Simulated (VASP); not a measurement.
A 71-atom supercell of AlN (wurtzite) holds Ti on the Al site with a neighbouring N vacancy in charge state -1. Two spin states are compared, with the total moment held at 1 and at 3 μB. Each has its own atomic positions from PBE, which are kept fixed for a single HSE06 energy. These are HSE06 screened hybrid, VASP's PBE PAW potentials (set 64) (plane waves; VASP) values and carry that method's errors. Run with PREC = Normal, LREAL = Auto, ISYM = 0, NELECT = 285.0, EDIFF = 1E-5, 400 eV cut-off, 1×1×1 Γ-centred mesh, Gaussian smearing of 0.050 eV, potentials Al N Ti.

The cell is charged, with a uniform compensating background. The supercell is sampled at Γ alone, which is coarse: total energies, pressure and levels can be off, energies of defects by several tenths of an eV.

Problem. Which spin state lies lower, and by how much?

Solution. The state with 1 μB lies lower, by 0.54 eV.

The cell is a supercell with a defect, built from AlN (wurtzite). The cell's shape comes from a PBE relaxation.
